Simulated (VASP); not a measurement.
Level of theory: PBE GGA, VASP's PBE PAW potentials (set 64) (plane waves; VASP).

VASP input:

File POSCAR:
```
Ir
1
    0.0000000000     1.9506670000     1.9506670000
    1.9506670000     0.0000000000     1.9506670000
    1.9506670000     1.9506670000     0.0000000000
Ir
1
Direct
  0.0000000000   0.0000000000   0.0000000000
```

**INCAR**
```
# general
SYSTEM =Ir
PREC   =Accurate
ENCUT  =300   # plane-wave cut-off (eV)
LREAL  =.FALSE.   # projection in real space or not
LASPH  =.TRUE.   # aspherical one-centre terms

# electronic loop
EDIFF  =1E-6
NELM   =100
ALGO   =Normal
LMAXMIX=6

# smearing
ISMEAR =0
SIGMA  =0.136   # width (eV)

# functional
GGA    =PE   # PBE

# ions
ISIF   =2

# output
LWAVE  =.FALSE.
LCHARG =.FALSE.
```

KPOINTS:
```
Automatic mesh
0
Gamma
14 14 14
0 0 0
```

POTCAR, in this order: Ir (PBE.64 set). Program: vasp_std.

What VASP printed:

OSZICAR:
```
       N       E                     dE             d eps       ncg     rms          rms(c)
DAV:   1     0.175662291466E+02    0.17566E+02   -0.32654E+03  2040   0.629E+02
DAV:   2    -0.908596899336E+01   -0.26652E+02   -0.24721E+02  1688   0.147E+02
DAV:   3    -0.941620416302E+01   -0.33024E+00   -0.32986E+00  2488   0.211E+01
DAV:   4    -0.941778320801E+01   -0.15790E-02   -0.15789E-02  2032   0.101E+00
DAV:   5    -0.941779846622E+01   -0.15258E-04   -0.15258E-04  2600   0.641E-02    0.132E+01
DAV:   6    -0.892578251821E+01    0.49202E+00   -0.11130E+00  1936   0.143E+01    0.535E+00
DAV:   7    -0.884561912051E+01    0.80163E-01   -0.30372E-01  2104   0.697E+00    0.162E+00
DAV:   8    -0.884034929253E+01    0.52698E-02   -0.21239E-03  1864   0.699E-01    0.555E-01
DAV:   9    -0.883955393768E+01    0.79535E-03   -0.66458E-04  2128   0.412E-01    0.135E-02
DAV:  10    -0.883956063074E+01   -0.66931E-05   -0.36876E-06  2304   0.174E-02    0.462E-03
DAV:  11    -0.883956081622E+01   -0.18548E-06   -0.83256E-08  1152   0.299E-03
   1 F= -.88395608E+01 E0= -.88329099E+01  d E =-.133019E-01
```

File OUTCAR:
```
------------------------ aborting loop because EDIFF is reached ----------------------------------------
  FORCE on cell =-STRESS in cart. coord.  units (eV):
  Direction    XX          YY          ZZ          XY          YZ          ZX
  --------------------------------------------------------------------------------------
  Total       -0.7414261     -0.7414261     -0.7414261      0.0000000      0.0000000      0.0000000
  in kB      -80.0200910    -80.0200910    -80.0200910      0.0000000      0.0000000      0.0000000
  external PRESSURE =     -80.0200910 kB  Pullay stress =       0.0000000 kB
  volume of cell :       14.84
      direct lattice vectors                 reciprocal lattice vectors
     0.000000000  1.950667000  1.950667000    -0.256322581  0.256322581  0.256322581
     1.950667000  0.000000000  1.950667000     0.256322581 -0.256322581  0.256322581
     1.950667000  1.950667000  0.000000000     0.256322581  0.256322581 -0.256322581
 POSITION                                       TOTAL-FORCE (eV/Angst)
 -----------------------------------------------------------------------------------
      0.00000      0.00000      0.00000        -0.000000     -0.000000      0.000000
 -----------------------------------------------------------------------------------
    total drift:                                0.000000      0.000000      0.000000
  FREE ENERGIE OF THE ION-ELECTRON SYSTEM (eV)
  ---------------------------------------------------
  free  energy   TOTEN  =        -8.8395608162 eV

  energy  without entropy=       -8.8262588946  energy(sigma->0) =       -8.83290986
```
(Selected blocks of OUTCAR.)

The negative pressure comes mainly from the stretched cell, which would shrink if relaxed. Any Pulay error left at this cut-off pulls the same way.

The structure is fcc Ir from a computed database's entry, with its cell rescaled; how it stands against other phases isn't given here. The cell was not relaxed at this level.
